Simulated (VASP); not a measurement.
CaSe (rock salt): the cohesive energy from VASP (plane waves, PAW) at several levels of theory. Atoms are spin-polarised in a large box without symmetry, with the spin fixed by Hund's rule, and may not be in the lowest state of each functional; no zero-point energy is added.

```tsv
level	cohesive energy (eV/atom)
LDA	4.99
PBE	4.29
PBEsol	4.60
PBE-D3(BJ)	4.64
```

The cell of the LDA run:

```cif
data_Ca4Se4
_chemical_formula_sum 'Ca4 Se4'
_space_group_name_H-M_alt 'Fm-3m'
_space_group_IT_number 225
_space_group_name_Hall '-F 4 2 3'
_cell_length_a 5.80175
_cell_length_b 5.80175
_cell_length_c 5.80175
_cell_angle_alpha 90.000
_cell_angle_beta 90.000
_cell_angle_gamma 90.000
loop_
_atom_site_label
_atom_site_type_symbol
_atom_site_symmetry_multiplicity
_atom_site_Wyckoff_symbol
_atom_site_fract_x
_atom_site_fract_y
_atom_site_fract_z
_atom_site_occupancy
Ca1 Ca 4 a 0.00000 0.00000 0.00000 1
Se1 Se 4 b 0.50000 0.50000 0.50000 1
```
(The calculation used a cell of 2 atoms; values per cell refer to that cell.)

Only levels that ran to the end are used. Left out are those held back, those with too coarse a band path, GW runs whose mesh misses a band edge, hybrids' fits of cells that aren't cubic and levels without matching references; a question may draw on a part of the rest.
